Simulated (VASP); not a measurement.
OSZICAR of a VASP run on Ge$_{63}$:

**OSZICAR**
```
       N       E                     dE             d eps       ncg     rms          rms(c)
DAV:   1     0.143663967663E+04    0.14366E+04   -0.88408E+04   632   0.111E+03
DAV:   2    -0.854506723562E+02   -0.15221E+04   -0.14460E+04   848   0.194E+02
DAV:   3    -0.272297793165E+03   -0.18685E+03   -0.18087E+03   744   0.688E+01
DAV:   4    -0.278437343583E+03   -0.61396E+01   -0.60597E+01   760   0.129E+01
DAV:   5    -0.278602033223E+03   -0.16469E+00   -0.16373E+00   784   0.185E+00    0.158E+01
RMM:   6    -0.276993802296E+03    0.16082E+01   -0.12803E+00   632   0.174E+00    0.969E+00
RMM:   7    -0.276306552685E+03    0.68725E+00   -0.15195E+00   632   0.235E+00    0.185E+00
RMM:   8    -0.276372926616E+03   -0.66374E-01   -0.22386E-01   639   0.101E+00    0.501E-01
RMM:   9    -0.276387925405E+03   -0.14999E-01   -0.26940E-02   649   0.318E-01    0.330E-01
RMM:  10    -0.276398852603E+03   -0.10927E-01   -0.16136E-02   632   0.243E-01    0.113E-01
RMM:  11    -0.276400404544E+03   -0.15519E-02   -0.38910E-03   658   0.108E-01    0.555E-02
RMM:  12    -0.276400464701E+03   -0.60158E-04   -0.73193E-04   650   0.426E-02    0.308E-02
RMM:  13    -0.276400666733E+03   -0.20203E-03   -0.49003E-04   657   0.386E-02    0.988E-03
RMM:  14    -0.276400671784E+03   -0.50516E-05   -0.68548E-05   545   0.126E-02
   1 F= -.27640067E+03 E0= -.27635732E+03  d E =-.276401E+03  mag=     3.0000
       N       E                     dE             d eps       ncg     rms          rms(c)
DAV:   1    -0.276448733551E+03   -0.48067E-01   -0.11897E+00   688   0.201E+00    0.390E-01
RMM:   2    -0.276457686231E+03   -0.89527E-02   -0.10132E-01   632   0.548E-01    0.127E-01
RMM:   3    -0.276459297843E+03   -0.16116E-02   -0.15254E-02   662   0.215E-01    0.639E-02
RMM:   4    -0.276459464184E+03   -0.16634E-03   -0.22734E-03   660   0.811E-02    0.329E-02
RMM:   5    -0.276459504721E+03   -0.40537E-04   -0.47253E-04   696   0.357E-02    0.179E-02
RMM:   6    -0.276459511038E+03   -0.63172E-05   -0.77019E-05   502   0.144E-02
   2 F= -.27645951E+03 E0= -.27641716E+03  d E =-.588393E-01  mag=     3.0000
       N       E                     dE             d eps       ncg     rms          rms(c)
DAV:   1    -0.276463587066E+03   -0.40823E-02   -0.44626E-01   672   0.123E+00    0.238E-01
RMM:   2    -0.276466922056E+03   -0.33350E-02   -0.37753E-02   632   0.336E-01    0.774E-02
RMM:   3    -0.276467522042E+03   -0.59999E-03   -0.56293E-03   659   0.131E-01    0.389E-02
RMM:   4    -0.276467589812E+03   -0.67770E-04   -0.86475E-04   664   0.495E-02    0.206E-02
RMM:   5    -0.276467604505E+03   -0.14693E-04   -0.17254E-04   645   0.216E-02    0.112E-02
RMM:   6    -0.276467606698E+03   -0.21931E-05   -0.26409E-05   413   0.878E-03
   3 F= -.27646761E+03 E0= -.27642587E+03  d E =-.669349E-01  mag=     3.0000
       N       E                     dE             d eps       ncg     rms          rms(c)
DAV:   1    -0.276467726774E+03   -0.12227E-03   -0.83411E-03   688   0.169E-01    0.320E-02
RMM:   2    -0.276467786672E+03   -0.59898E-04   -0.68698E-04   632   0.452E-02    0.102E-02
RMM:   3    -0.276467796438E+03   -0.97667E-05   -0.96599E-05   551   0.175E-02    0.493E-03
RMM:   4    -0.276467797199E+03   -0.76054E-06   -0.13964E-05   389   0.651E-03
   4 F= -.27646780E+03 E0= -.27642598E+03  d E =-.671254E-01  mag=     3.0000
       N       E                     dE             d eps       ncg     rms          rms(c)
DAV:   1    -0.276472786488E+03   -0.49900E-02   -0.89721E-02   664   0.571E-01    0.995E-02
RMM:   2    -0.276473308615E+03   -0.52213E-03   -0.62475E-03   632   0.142E-01    0.352E-02
RMM:   3    -0.276473405839E+03   -0.97223E-04   -0.95318E-04   661   0.560E-02    0.197E-02
RMM:   4    -0.276473414755E+03   -0.89170E-05   -0.13717E-04   643   0.208E-02    0.105E-02
RMM:   5    -0.276473416538E+03   -0.17830E-05   -0.27857E-05   429   0.944E-03
   5 F= -.27647342E+03 E0= -.27643174E+03  d E =-.561934E-02  mag=     3.0000
       N       E                     dE             d eps       ncg     rms          rms(c)
DAV:   1    -0.276475234318E+03   -0.18196E-02   -0.10933E-01   672   0.630E-01    0.110E-01
RMM:   2    -0.276475884371E+03   -0.65005E-03   -0.77070E-03   632   0.158E-01    0.392E-02
RMM:   3    -0.276476006851E+03   -0.12248E-03   -0.11734E-03   657   0.622E-02    0.224E-02
RMM:   4    -0.276476019110E+03   -0.12258E-04   -0.17583E-04   662   0.234E-02    0.117E-02
RMM:   5    -0.276476021560E+03   -0.24498E-05   -0.34584E-05   443   0.105E-02
   6 F= -.27647602E+03 E0= -.27643454E+03  d E =-.822436E-02  mag=     3.0000
       N       E                     dE             d eps       ncg     rms          rms(c)
DAV:   1    -0.276476072358E+03   -0.53248E-04   -0.38574E-03   712   0.118E-01    0.204E-02
RMM:   2    -0.276476096175E+03   -0.23817E-04   -0.27993E-04   632   0.300E-02    0.781E-03
RMM:   3    -0.276476100662E+03   -0.44871E-05   -0.43320E-05   452   0.120E-02    0.484E-03
RMM:   4    -0.276476100917E+03   -0.25476E-06   -0.63775E-06   362   0.453E-03
   7 F= -.27647610E+03 E0= -.27643466E+03  d E =-.830372E-02  mag=     3.0000
       N       E                     dE             d eps       ncg     rms          rms(c)
DAV:   1    -0.276478618735E+03   -0.25181E-02   -0.74870E-02   656   0.474E-01    0.712E-02
RMM:   2    -0.276479031836E+03   -0.41310E-03   -0.44440E-03   632   0.112E-01    0.272E-02
RMM:   3    -0.276479113533E+03   -0.81697E-04   -0.72545E-04   659   0.454E-02    0.175E-02
RMM:   4    -0.276479119574E+03   -0.60409E-05   -0.96346E-05   533   0.168E-02
   8 F= -.27647912E+03 E0= -.27643849E+03  d E =-.301866E-02  mag=     3.0000
       N       E                     dE             d eps       ncg     rms          rms(c)
DAV:   1    -0.276479243950E+03   -0.13042E-03   -0.56011E-01   632   0.130E+00    0.194E-01
RMM:   2    -0.276482382010E+03   -0.31381E-02   -0.33528E-02   632   0.309E-01    0.740E-02
RMM:   3    -0.276483015619E+03   -0.63361E-03   -0.54924E-03   662   0.125E-01    0.491E-02
RMM:   4    -0.276483067721E+03   -0.52102E-04   -0.71500E-04   653   0.460E-02    0.307E-02
RMM:   5    -0.276483074995E+03   -0.72744E-05   -0.15356E-04   634   0.221E-02    0.110E-02
RMM:   6    -0.276483078372E+03   -0.33770E-05   -0.38269E-05   448   0.989E-03
   9 F= -.27648308E+03 E0= -.27644467E+03  d E =-.697746E-02  mag=     3.0000
       N       E                     dE             d eps       ncg     rms          rms(c)
DAV:   1    -0.276485212444E+03   -0.21374E-02   -0.74328E-02   704   0.464E-01    0.630E-02
RMM:   2    -0.276485569764E+03   -0.35732E-03   -0.40609E-03   632   0.104E-01    0.235E-02
RMM:   3    -0.276485648082E+03   -0.78318E-04   -0.66766E-04   663   0.422E-02    0.168E-02
RMM:   4    -0.276485654143E+03   -0.60604E-05   -0.85854E-05   506   0.155E-02
  10 F= -.27648565E+03 E0= -.27644788E+03  d E =-.257577E-02  mag=     3.0000
       N       E                     dE             d eps       ncg     rms          rms(c)
DAV:   1    -0.276485471003E+03    0.17708E-03   -0.48070E-01   632   0.118E+00    0.161E-01
RMM:   2    -0.276487807740E+03   -0.23367E-02   -0.26371E-02   632   0.264E-01    0.592E-02
RMM:   3    -0.276488319807E+03   -0.51207E-03   -0.42989E-03   661   0.108E-01    0.422E-02
RMM:   4    -0.276488367661E+03   -0.47854E-04   -0.56669E-04   658   0.396E-02    0.275E-02
RMM:   5    -0.276488372640E+03   -0.49787E-05   -0.11869E-04   592   0.191E-02    0.851E-03
RMM:   6    -0.276488374761E+03   -0.21219E-05   -0.28039E-05   422   0.833E-03
  11 F= -.27648837E+03 E0= -.27645196E+03  d E =-.529639E-02  mag=     3.0000
       N       E                     dE             d eps       ncg     rms          rms(c)
DAV:   1    -0.276489175819E+03   -0.80318E-03   -0.90026E-02   696   0.514E-01    0.720E-02
RMM:   2    -0.276489641899E+03   -0.46608E-03   -0.52150E-03   632   0.118E-01    0.269E-02
RMM:   3    -0.276489739322E+03   -0.97424E-04   -0.84265E-04   668   0.475E-02    0.189E-02
RMM:   4    -0.276489745011E+03   -0.56884E-05   -0.10517E-04   526   0.173E-02    0.112E-02
RMM:   5    -0.276489745245E+03   -0.23392E-06   -0.22532E-05   411   0.824E-03
  12 F= -.27648975E+03 E0= -.27645347E+03  d E =-.137048E-02  mag=     3.0000
```

Question: Which electronic solver shows in the log?

Answer: It is blocked Davidson (ALGO = Normal, or the opening steps of other solvers) and then RMM-DIIS (ALGO = Fast or VeryFast). The INCAR had ALGO = Fast.

Question: How was spin treated?

Answer: Collinear spin (ISPIN = 2): the summary line carries one mag value, 3.00 μB in the cell.

Question: Can the final energy be trusted as converged?

Answer: The calculation finished and met its thresholds. It stopped with EDIFF = 1E-5, NELM = 100, NSW = 60 and EDIFFG = -0.03 after 12 ionic steps (PBE GGA, plane waves, VASP's PBE PAW potentials (set 64)). The cell is charged, with a uniform compensating background. The supercell is sampled at Γ alone, which is coarse: total energies, pressure and levels can be off, energies of defects by several tenths of an eV.

The cell is a supercell with a defect, built from Ge (diamond): vac_Ge, charge +1. The total moment is imposed (NUPDOWN), so this need not be the lowest spin state.
